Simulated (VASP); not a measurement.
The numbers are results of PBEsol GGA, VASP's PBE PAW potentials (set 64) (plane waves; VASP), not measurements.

A VASP calculation is set up with these files.

### INCAR
```
! general
SYSTEM   = LiTaO3
PREC     = Accurate
ENCUT    = 520
LREAL    = .FALSE.
LASPH    = .TRUE.

! electronic loop
EDIFF    = 1E-7
NELM     = 100
ALGO     = Normal
LMAXMIX  = 6

! smearing
ISMEAR   = 0
SIGMA    = 0.01

! functional
GGA      = PS

! ions
ISIF     = 2

! output
LWAVE    = .FALSE.
LCHARG   = .FALSE.

! other
LCALCPOL = .TRUE.
DIPOL    = 0.123 0.137 0.151
```

POSCAR:
```
LiTaO3
1
    2.5716038307     1.4847165701     4.5943081498
   -2.5716038307     1.4847165701     4.5943081498
   -0.0000000000    -2.9694321408     4.5943081505
Li Ta O
2 2 6
Direct
  0.7470888977   0.7470888977   0.7470888977
  0.2470888977   0.2470888977   0.2470888977
  0.0022173881   0.0022173881   0.0022173881
  0.5022173881   0.5022173881   0.5022173881
  0.7557622981   0.3774567488   0.1292876672
  0.1292876672   0.7557622981   0.3774567488
  0.3774567488   0.1292876672   0.7557622981
  0.6292876672   0.8774567488   0.2557622981
  0.8774567488   0.2557622981   0.6292876672
  0.2557622981   0.6292876672   0.8774567488
```

### KPOINTS
```
Automatic mesh
0
gamma
  6 6 6
```

POTCAR, in this order: Li_sv Ta_pv O (PBE.64 set). Program: vasp_std.

The run wrote:

OUTCAR:
```
 ion  position               nearest neighbor table
   1  0.747  0.747  0.747-   7 1.94   5 1.94   6 1.94
   2  0.247  0.247  0.247-   8 1.94   9 1.94  10 1.94
   3  0.002  0.002  0.002-   9 1.97  10 1.97   8 1.97   6 1.99   5 1.99   7 1.99
   4  0.502  0.502  0.502-   5 1.97   6 1.97   7 1.97  10 1.99   9 1.99   8 1.99
   5  0.756  0.377  0.129-   1 1.94   4 1.97   3 1.99
   6  0.129  0.756  0.377-   1 1.94   4 1.97   3 1.99
   7  0.377  0.129  0.756-   1 1.94   4 1.97   3 1.99
   8  0.629  0.877  0.256-   2 1.94   3 1.97   4 1.99
   9  0.877  0.256  0.629-   2 1.94   3 1.97   4 1.99
  10  0.256  0.629  0.877-   2 1.94   3 1.97   4 1.99
  LATTYP: Found a trigonal (rhomboedric) cell.
 ALAT       =     5.4703927584
 COS(alpha) =     0.5580214880
 Subroutine PRICEL returns:
 Original cell was already a primitive cell.
 Subroutine GETGRP returns: Found  6 space group operations
The static configuration has the point symmetry C_3 .
 The point group associated with its full space group is C_3v.
The dynamic configuration has the point symmetry C_3 .
 Subroutine INISYM returns: Found  6 space group operations
 Subroutine IBZKPT returns following result:
 Found     32 irreducible k-points:

 Following reciprocal coordinates:
            Coordinates               Weight
  0.000000  0.000000  0.000000      1.000000
  0.166667 -0.000000  0.000000      6.000000
  0.333333  0.000000  0.000000      6.000000
  0.500000  0.000000  0.000000      3.000000
  0.166667  0.166667  0.000000      6.000000
  0.333333  0.166667  0.000000     12.000000
  0.500000  0.166667  0.000000     12.000000
 -0.333333  0.166667  0.000000     12.000000
 -0.166667  0.166667  0.000000      6.000000
  0.333333  0.333333  0.000000      6.000000
  0.500000  0.333333  0.000000     12.000000
 -0.333333  0.333333  0.000000      6.000000
  0.500000  0.500000  0.000000      3.000000
  0.166667  0.166667  0.166667      2.000000
...
```

OSZICAR:
```
       N       E                     dE             d eps       ncg     rms          rms(c)
DAV:   1     0.595703371984E+03    0.59570E+03   -0.35106E+04  2440   0.177E+03
DAV:   2    -0.544934747689E+02   -0.65020E+03   -0.62960E+03  3040   0.478E+02
DAV:   3    -0.100619085188E+03   -0.46126E+02   -0.45895E+02  3268   0.125E+02
DAV:   4    -0.103105686687E+03   -0.24866E+01   -0.24828E+01  4192   0.227E+01
DAV:   5    -0.103282849138E+03   -0.17716E+00   -0.17715E+00  3176   0.350E+00    0.520E+01
DAV:   6    -0.880205890200E+02    0.15262E+02   -0.75869E+01  2702   0.506E+01    0.206E+01
DAV:   7    -0.877480907891E+02    0.27250E+00   -0.37883E+00  2826   0.108E+01    0.121E+01
DAV:   8    -0.876454442728E+02    0.10265E+00   -0.58699E-01  2970   0.500E+00    0.110E+00
DAV:   9    -0.876395051951E+02    0.59391E-02   -0.49919E-02  3368   0.131E+00    0.312E-01
DAV:  10    -0.876388953897E+02    0.60981E-03   -0.99954E-03  3048   0.666E-01    0.117E-01
DAV:  11    -0.876390004034E+02   -0.10501E-03   -0.95490E-04  2836   0.204E-01    0.497E-02
DAV:  12    -0.876390303701E+02   -0.29967E-04   -0.10994E-04  3332   0.663E-02    0.936E-03
DAV:  13    -0.876390293425E+02    0.10276E-05   -0.96634E-06  3014   0.201E-02    0.356E-03
DAV:  14    -0.876390294969E+02   -0.15436E-06   -0.98419E-07  3096   0.613E-03    0.173E-03
DAV:  15    -0.876390294519E+02    0.45035E-07   -0.16199E-07  1674   0.289E-03
   1 F= -.87639029E+02 E0= -.87639029E+02  d E =-.305139-121
```

OUTCAR:
```
------------------------ aborting loop because EDIFF is reached ----------------------------------------
  FORCE on cell =-STRESS in cart. coord.  units (eV):
  Direction    XX          YY          ZZ          XY          YZ          ZX
  --------------------------------------------------------------------------------------
  Total        1.2130841      1.2130842     -0.5438481      0.0000000     -0.0000000      0.0000000
  in kB       18.4664146     18.4664164     -8.2788366      0.0000000     -0.0000006      0.0000000
  external PRESSURE =       9.5513315 kB  Pullay stress =       0.0000000 kB
  volume of cell :      105.25
      direct lattice vectors                 reciprocal lattice vectors
     2.571603831  1.484716570  4.594308150     0.194431193  0.112254896  0.072553535
    -2.571603831  1.484716570  4.594308150    -0.194431193  0.112254896  0.072553535
     0.000000000 -2.969432141  4.594308150     0.000000000 -0.224509792  0.072553559
 POSITION                                       TOTAL-FORCE (eV/Angst)
 -----------------------------------------------------------------------------------
      0.00000      0.00000     10.29707         0.000000     -0.000000     -0.066493
      0.00000      0.00000      3.40561         0.000000     -0.000000     -0.066493
      0.00000      0.00000      0.03056         0.000000     -0.000000     -0.040440
      0.00000      0.00000      6.92202         0.000000     -0.000000     -0.040440
      0.97285      1.29860      5.80034         0.030115     -0.063175      0.035644
     -1.61104      0.19322      5.80034         0.039654      0.057668      0.035644
      0.63819     -1.49181      5.80034        -0.069768      0.005507      0.035644
     -0.63819      1.47762      8.09750         0.069768      0.005507      0.035644
      1.59875     -0.18612      8.09750        -0.030115     -0.063175      0.035644
     -0.96056     -1.29150      8.09750        -0.039654      0.057668      0.035644
 -----------------------------------------------------------------------------------
    total drift:                               -0.000000     -0.000000      0.000070
  FREE ENERGIE OF THE ION-ELECTRON SYSTEM (eV)
  ---------------------------------------------------
  free  energy   TOTEN  =       -87.6390294519 eV

  energy  without entropy=      -87.6390294519  energy(sigma->0) =      -87.63902945

            Ionic dipole moment: p[ion]=(   -13.12547    -4.91738    12.58927 ) |e| Angst

 Total electronic dipole moment: p[elc]=(     0.00000     0.00000    10.70377 ) |e| Angst
```
(Selected blocks of OUTCAR.)

File OUTCAR:
```
 val. band max:        1.7574600737   @ k =  -0.1667   0.1667   0.0000

 cond. band min:       5.0185777075   @ k =   0.5000   0.5000   0.0000


 Fermi energy:         1.9220926129

 k-point     1 :       0.0000    0.0000    0.0000
  band No.  band energies     occupation
      1     -40.2062      2.00000
      2     -40.2038      2.00000
      3     -31.9549      2.00000
      4     -31.9549      2.00000
      5     -31.9284      2.00000
      6     -31.8368      2.00000
      7     -31.8368      2.00000
      8     -31.7881      2.00000
      9     -15.6541      2.00000
     10     -14.7998      2.00000
     11     -14.7998      2.00000
     12     -13.6152      2.00000
     13     -13.5790      2.00000
     14     -13.5790      2.00000
     15      -3.2133      2.00000
     16      -3.2133      2.00000
     17      -3.2035      2.00000
     18      -2.7413      2.00000
     19      -2.7413      2.00000
     20      -2.4513      2.00000
     21      -0.7368      2.00000
     22      -0.7368      2.00000
     23      -0.1051      2.00000
     24       0.3599      2.00000
     25       0.8251      2.00000
     26       1.2558      2.00000
     27       1.2558      2.00000
     28       1.4866      2.00000
     29       1.4866      2.00000
     30       1.6272      2.00000
     31       1.6273      2.00000
     32       1.7331      2.00000
     33       5.0544      0.00000
     34       5.0544      0.00000
     35       5.2501      0.00000
     36       7.4013      0.00000
     37       7.4013      0.00000
     38       8.5581      0.00000

 k-point     2 :       0.1667   -0.0000    0.0000
  band No.  band energies     occupation
      1     -40.2061      2.00000
      2     -40.2040      2.00000
      3     -31.9477      2.00000
      4     -31.9473      2.00000
      5     -31.9192      2.00000
      6     -31.8454      2.00000
      7     -31.8451      2.00000
      8     -31.7977      2.00000
      9     -15.5337      2.00000
     10     -14.7332      2.00000
...
```

Unless said otherwise, spin-orbit coupling is left out, though it shifts the bands of the heavy elements here.

The structure comes from a computed database's LiTaO3 entry (R3c); how it stands against other phases isn't given here. It was relaxed first.
